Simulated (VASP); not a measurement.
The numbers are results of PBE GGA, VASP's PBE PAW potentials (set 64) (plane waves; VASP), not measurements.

VASP input:

**INCAR**
```
! general
SYSTEM     = Zn36HO35
PREC       = Normal
ENCUT      = 400
LREAL      = Auto
LASPH      = T
ISYM       = 0
NELECT     = 641.0

! electronic loop
EDIFF      = 1E-6
NELM       = 100
NELMIN     = 4
ALGO       = Fast
LMAXMIX    = 4

! smearing
ISMEAR     = 0
SIGMA      = 0.05

! functional
GGA        = PE

! spin
ISPIN      = 2
MAGMOM     = 72*0.0139
NUPDOWN    = 1

! output
LWAVE      = T
LCHARG     = F
LORBIT     = 11

! other
LHYPERFINE = T
```

KPOINTS:
```
Automatic mesh
0
Gamma
1 1 1
0 0 0
```

POSCAR:
```
Zn36HO35
1.0
  4.9323206951  -8.5430314022   0.0000000000
  4.9323206951   8.5430314022   0.0000000000
  0.0000000000   0.0000000000  10.5847754187
Zn O H
36 35 1
Cart
  1.6322800110  -0.9391019542   2.6461762734
  1.6422350657   0.9507323825   0.0016441236
  1.6413810615  -0.9476673077   7.9484339937
  1.6325847416   0.9557413087   5.3125581198
  3.2733907527   1.9045705234   2.6459991181
  3.2916568068   3.7977872777   0.0037884245
  3.2864510151   1.8987692327   7.9467779717
  3.2893133646   3.7904577207   5.2966670885
  4.9320357125   4.7461383834   2.6548730583
  4.9326348129   6.6410963519   0.0052818156
  4.9327225688   4.7457338213   7.9434663214
  4.9335122644   6.6451887980   5.2967843827
  3.2896780663  -3.8121388085   2.6469264905
  3.2773386429  -1.9053665673   0.0108779388
  3.2867021018  -3.8006826623   7.9487301027
  3.2337680563  -1.9306912298   5.3189853373
  4.9331377533  -0.9489300882   2.5203755560
  4.9323808743   0.9624467623   0.0103289848
  4.9330806498  -0.9499846041   7.9815461254
  4.9315680447   0.9922928266   5.3117927517
  6.5899696428   1.9047020895   2.6459970043
  6.5736463765   3.7980291583   0.0059147577
  6.5765391081   1.8998609552   7.9473263530
  6.5739780277   3.7930171924   5.2973033267
  4.9303729202  -6.6445251240   2.6501451450
  4.9314738467  -4.7479957947   0.0031843514
  4.9312170089  -6.6444879960   7.9489033268
  4.9319202893  -4.7568413596   5.3140985021
  6.5762056251  -3.8133395512   2.6460446760
  6.5885481218  -1.9056905054   0.0107868303
  6.5777361784  -3.8014285510   7.9487255566
  6.6319718929  -1.9325569270   5.3181863858
  8.2337518409  -0.9402647343   2.6452751618
  8.2208039891   0.9507680172   0.0015628728
  8.2240095763  -0.9486344156   7.9484994965
  8.2277255862   0.9534212136   5.3132623652
  1.6633006696  -0.9467076622   4.6591503329
  1.6418019744   0.9505084184   2.0087140430
  1.6479862853  -0.9522778434   9.9554103277
  1.6440219631   0.9489094935   7.3133424588
  3.2966381350   1.8767984328   4.6585827243
  3.2901028323   3.7971381432   2.0131425892
  3.2926751643   1.8962681535   9.9537720194
  3.2873147966   3.7951209763   7.3026923065
  4.9315461082   4.7455596673   4.6604263423
  4.9333348227   6.6434777441   2.0146741956
  4.9328418342   4.7457220558   9.9491959638
  4.9328401000   6.6462371467   7.3027100497
  3.2980632142  -3.7830910895   4.6598810623
  3.2943208588  -1.8951502995   2.0451016631
  3.2867417078  -3.7929164496   9.9556447710
  3.3032281352  -1.8905217304   7.2926451096
  4.9319715203   0.9432676927   2.0437514660
  4.9331959354  -0.9496295805   9.9859856497
  4.9321364344   0.9308793078   7.2889187150
  6.5654840142   1.8779143612   4.6587379849
  6.5754763933   3.7977936859   2.0148292203
  6.5712103536   1.8971783742   9.9545721797
  6.5776863876   3.7956741478   7.3028505552
  4.9293522371  -6.6443459228   4.6564543450
  4.9320161282  -4.7466034831   2.0104043099
  4.9315763507  -6.6446426138   9.9537642618
  4.9319193522  -4.7443946191   7.3144885899
  6.5661493783  -3.7850416148   4.6589929849
  6.5713012775  -1.8957688620   2.0448867679
  6.5774355944  -3.7933873364   9.9553957176
  6.5624196472  -1.8914565866   7.2916049574
  8.2018630702  -0.9482464569   4.6582178110
  8.2203298678   0.9495701800   2.0086226911
  8.2173643608  -0.9523158923   9.9554091264
  8.2181741842   0.9482496716   7.3142480424
  4.9313464103  -0.9407958152   4.7211956275
```

POTCAR, in this order: Zn O H (PBE.64 set). Program: vasp_gam. Read from the step before: WAVECAR.

Output

**OUTCAR**
```
 ion  position               nearest neighbor table
   1  0.220  0.111  0.250-  38 1.99  46 2.00  50 2.01  37 2.01
   2  0.111  0.222  0.000-  62 2.00  43 2.00  39 2.00  38 2.01
   3  0.222  0.111  0.751-  40 2.00  48 2.00  39 2.01  52 2.02
   4  0.110  0.221  0.502-  60 2.00  40 2.00  41 2.01  37 2.01
   5  0.220  0.443  0.250-  38 1.99  42 2.00  53 2.01  41 2.01
   6  0.111  0.556  0.000-  47 2.00  66 2.00  43 2.00  42 2.01
   7  0.222  0.444  0.751-  40 2.00  44 2.00  43 2.01  55 2.02
   8  0.112  0.555  0.500-  45 2.00  44 2.01  41 2.02  64 2.02
   9  0.222  0.778  0.251-  42 2.00  46 2.00  57 2.00  45 2.01
  10  0.111  0.889  0.000-  47 2.00  70 2.00  39 2.00  46 2.01
  11  0.222  0.778  0.750-  59 2.00  44 2.01  48 2.01  47 2.01
  12  0.111  0.889  0.500-  45 2.00  48 2.01  37 2.02  68 2.02
  13  0.557  0.110  0.250-  61 1.99  57 2.00  50 2.01  49 2.01
  14  0.444  0.221  0.001-  51 1.99  39 1.99  54 2.01  50 2.03
  15  0.556  0.111  0.751-  63 2.00  59 2.00  51 2.01  52 2.02
  16  0.441  0.215  0.503-  49 1.97  37 1.97  52 1.98
  17  0.556  0.445  0.238-  65 1.95  50 1.95  53 1.95
  18  0.444  0.556  0.001-  58 1.99  43 1.99  54 2.01  53 2.03
  19  0.556  0.444  0.754-  52 2.00  67 2.00  55 2.00  54 2.00
  20  0.442  0.558  0.502-  56 1.97  41 1.97  55 1.98
  21  0.557  0.780  0.250-  69 1.99  57 2.00  53 2.01  56 2.01
  22  0.444  0.889  0.001-  47 2.00  51 2.00  58 2.00  57 2.01
  23  0.555  0.778  0.751-  71 2.00  59 2.00  58 2.01  55 2.02
  24  0.444  0.888  0.500-  45 2.00  59 2.01  56 2.02  49 2.02
  25  0.889  0.111  0.250-  69 2.00  61 2.00  38 2.00  60 2.01
  26  0.778  0.222  0.000-  62 2.00  51 2.00  66 2.01  61 2.01
  27  0.889  0.111  0.751-  40 2.00  63 2.00  71 2.00  62 2.00
  28  0.778  0.222  0.502-  60 2.00  63 2.00  64 2.01  49 2.01
  29  0.890  0.443  0.250-  61 1.99  42 2.00  65 2.01  64 2.01
  30  0.779  0.556  0.001-  70 1.99  66 1.99  54 2.01  65 2.03
  31  0.889  0.444  0.751-  63 2.00  44 2.00  66 2.01  67 2.02
  32  0.785  0.559  0.502-  68 1.97  64 1.97  67 1.98
  33  0.890  0.780  0.250-  69 1.99  46 2.00  65 2.01  68 2.01
  34  0.778  0.889  0.000-  62 2.00  58 2.00  70 2.00  69 2.01
  35  0.889  0.778  0.751-  71 2.00  48 2.00  70 2.01  67 2.02
  36  0.778  0.890  0.502-  60 2.00  71 2.00  68 2.01  56 2.01
  37  0.224  0.113  0.440-  16 1.97   4 2.01   1 2.01  12 2.02
  38  0.111  0.222  0.190-   1 1.99   5 1.99  25 2.00   2 2.01
  39  0.223  0.111  0.941-  14 1.99  10 2.00   2 2.00   3 2.01
...
```

OSZICAR:
```
       N       E                     dE             d eps       ncg     rms          rms(c)
DAV:   1    -0.318210825464E+03   -0.31821E+03   -0.11385E-05  1952   0.414E-02    0.391E-03
RMM:   2    -0.318210825251E+03    0.21303E-06   -0.45866E-06  1461   0.590E-03    0.251E-03
RMM:   3    -0.318210825148E+03    0.10275E-06   -0.74208E-07  1079   0.211E-03    0.946E-04
RMM:   4    -0.318210825072E+03    0.76514E-07   -0.41301E-07  1052   0.124E-03
   1 F= -.31821083E+03 E0= -.31819665E+03  d E =-.283592E-01  mag=     1.0000
```

**OUTCAR**
```
------------------------ aborting loop because EDIFF is reached ----------------------------------------
  FORCE on cell =-STRESS in cart. coord.  units (eV):
  Direction    XX          YY          ZZ          XY          YZ          ZX
  --------------------------------------------------------------------------------------
  Total      -37.8204127    -37.3498468    -39.3735085      0.0029132     -0.0276963     -0.0065645
  in kB      -67.9300435    -67.0848503    -70.7195919      0.0052325     -0.0497459     -0.0117907
  external PRESSURE =     -68.5781619 kB  Pullay stress =       0.0000000 kB
  volume of cell :      892.02
      direct lattice vectors                 reciprocal lattice vectors
     4.932320695 -8.543031402  0.000000000     0.101372159 -0.058527234  0.000000000
     4.932320695  8.543031402  0.000000000     0.101372159  0.058527234  0.000000000
     0.000000000  0.000000000 10.584775419     0.000000000  0.000000000  0.094475316
 POSITION                                       TOTAL-FORCE (eV/Angst)
 -----------------------------------------------------------------------------------
      1.63228     -0.93910      2.64618        -0.001351     -0.004515     -0.000992
      1.64224      0.95073      0.00164         0.002836     -0.003476     -0.001844
      1.64138     -0.94767      7.94843        -0.000495     -0.005090      0.000693
      1.63258      0.95574      5.31256        -0.002434      0.000323      0.004059
      3.27339      1.90457      2.64600         0.002542      0.001063     -0.000534
      3.29166      3.79779      0.00379        -0.004724     -0.001225      0.000819
      3.28645      1.89877      7.94678         0.003574      0.001513      0.004614
      3.28931      3.79046      5.29667         0.001963      0.011565      0.004827
      4.93204      4.74614      2.65487         0.002594      0.000052      0.003544
      4.93263      6.64110      0.00528         0.001208      0.005993      0.001307
      4.93272      4.74573      7.94347        -0.003395      0.000878     -0.007435
      4.93351      6.64519      5.29678        -0.005389     -0.005984      0.004427
      3.28968     -3.81214      2.64693        -0.002306     -0.000906      0.002117
      3.27734     -1.90537      0.01088        -0.001648      0.003232      0.004185
      3.28670     -3.80068      7.94873         0.001689      0.001947     -0.002345
      3.23377     -1.93069      5.31899         0.021179      0.016756      0.009219
      4.93314     -0.94893      2.52038        -0.000378      0.000864     -0.016161
      4.93238      0.96245      0.01033        -0.004051     -0.003616      0.003608
      4.93308     -0.94998      7.98155         0.001749      0.001178      0.004264
      4.93157      0.99229      5.31179        -0.001797     -0.016718      0.010035
      6.58997      1.90470      2.64600        -0.000603      0.002111      0.005589
      6.57365      3.79803      0.00591         0.001992      0.000526      0.001686
      6.57654      1.89986      7.94733         0.001309     -0.002066     -0.000760
      6.57398      3.79302      5.29730         0.006088      0.000303     -0.001004
      4.93037     -6.64453      2.65015         0.001999      0.000726      0.003591
      4.93147     -4.74800      0.00318         0.005162      0.004240     -0.002145
      4.93122     -6.64449      7.94890         0.000678     -0.001266     -0.004385
      4.93192     -4.75684      5.31410        -0.003704     -0.005757      0.000796
      6.57621     -3.81334      2.64604        -0.003612     -0.000810     -0.000387
      6.58855     -1.90569      0.01079        -0.001250     -0.000675      0.003327
      6.57774     -3.80143      7.94873         0.000884      0.001673     -0.002491
      6.63197     -1.93256      5.31819        -0.017769      0.012876      0.008673
      8.23375     -0.94026      2.64528        -0.000067     -0.001330      0.003352
      8.22080      0.95077      0.00156         0.000722     -0.003992     -0.002267
      8.22401     -0.94863      7.94850        -0.001496     -0.002371     -0.003991
      8.22773      0.95342      5.31326        -0.002482      0.004286      0.003786
      1.66330     -0.94671      4.65915         0.005888     -0.001412      0.000339
      1.64180      0.95051      2.00871         0.006852     -0.001460      0.003163
      1.64799     -0.95228      9.95541        -0.006498      0.001250     -0.006816
      1.64402      0.94891      7.31334         0.004889     -0.002108     -0.002330
      3.29664      1.87680      4.65858         0.002823     -0.000634      0.001932
      3.29010      3.79714      2.01314        -0.009654     -0.006127      0.001131
      3.29268      1.89627      9.95377        -0.005132      0.004544     -0.004628
      3.28731      3.79512      7.30269        -0.004096     -0.002505     -0.002879
      4.93155      4.74556      4.66043        -0.001274     -0.001714     -0.001442
      4.93333      6.64348      2.01467        -0.001683      0.009020     -0.002936
      4.93284      4.74572      9.94920        -0.001897      0.002580      0.003960
      4.93284      6.64624      7.30271        -0.000225      0.002706     -0.002140
      3.29806     -3.78309      4.65988         0.003985      0.003339      0.003595
      3.29432     -1.89515      2.04510        -0.006234     -0.001185     -0.009418
      3.28674     -3.79292      9.95564         0.000685     -0.005701     -0.006902
      3.30323     -1.89052      7.29265         0.000200      0.001472     -0.000733
      4.93197      0.94327      2.04375        -0.002289      0.004894     -0.010418
      4.93320     -0.94963      9.98599        -0.002549     -0.002636     -0.002882
      4.93214      0.93088      7.28892        -0.002292     -0.003541      0.002889
      6.56548      1.87791      4.65874         0.001043     -0.001191      0.003861
      6.57548      3.79779      2.01483         0.006932     -0.006491      0.000058
      6.57121      1.89718      9.95457         0.005614      0.004105     -0.008708
      6.57769      3.79567      7.30285         0.003169     -0.003142     -0.003246
      4.92935     -6.64435      4.65645         0.007500     -0.006031      0.002516
      4.93202     -4.74660      2.01040         0.002698      0.002435     -0.004238
      4.93158     -6.64464      9.95376         0.000354      0.001365     -0.003757
      4.93192     -4.74439      7.31449         0.001089      0.000717     -0.003757
      6.56615     -3.78504      4.65899        -0.005343      0.007455      0.003143
      6.57130     -1.89577      2.04489         0.004766     -0.004704     -0.008180
      6.57744     -3.79339      9.95540        -0.000370     -0.006735     -0.004415
      6.56242     -1.89146      7.29160        -0.004293      0.002627      0.002170
      8.20186     -0.94825      4.65822        -0.007318      0.001427      0.003644
      8.22033      0.94957      2.00862        -0.002832     -0.002117     -0.000126
      8.21736     -0.95232      9.95541         0.006435      0.000057     -0.006877
      8.21817      0.94825      7.31425        -0.000771     -0.001350     -0.005451
      4.93135     -0.94080      4.72120         0.000609     -0.001511      0.028102
 -----------------------------------------------------------------------------------
    total drift:                                0.006555      0.013974      0.121578
  FREE ENERGIE OF THE ION-ELECTRON SYSTEM (eV)
  ---------------------------------------------------
  free  energy   TOTEN  =      -318.2108250715 eV

  energy  without entropy=     -318.1824659137  energy(sigma->0) =     -318.19664549

 total charge

# of ion       s       p       d       tot
------------------------------------------
    1        0.436   0.451   9.886  10.772
    2        0.437   0.450   9.882  10.769
    3        0.437   0.447   9.882  10.766
    4        0.435   0.448   9.886  10.770
    5        0.436   0.451   9.886  10.772
    6        0.437   0.450   9.882  10.769
    7        0.437   0.447   9.882  10.766
    8        0.438   0.442   9.881  10.761
    9        0.437   0.451   9.884  10.773
   10        0.437   0.450   9.882  10.769
   11        0.437   0.449   9.883  10.769
   12        0.438   0.442   9.881  10.762
...
```
(Selected blocks of OUTCAR.)

At this cut-off the stress carries a Pulay error, which pulls relaxed volumes low. The cell is charged, with a uniform compensating background.  The supercell is sampled at Γ alone, which is coarse: total energies, pressure and levels can be off, energies of defects by several tenths of an eV.

The cell is a supercell with a defect, built from ZnO (wurtzite): H_O, charge +2. The unpaired spin is spread thinly over the host's oxygen atoms: the second missing electron leaves a delocalised hole in the valence band, not a level bound to the defect. So this is in effect H_O at charge +1 plus a free hole, and not a true +2 state of the defect.
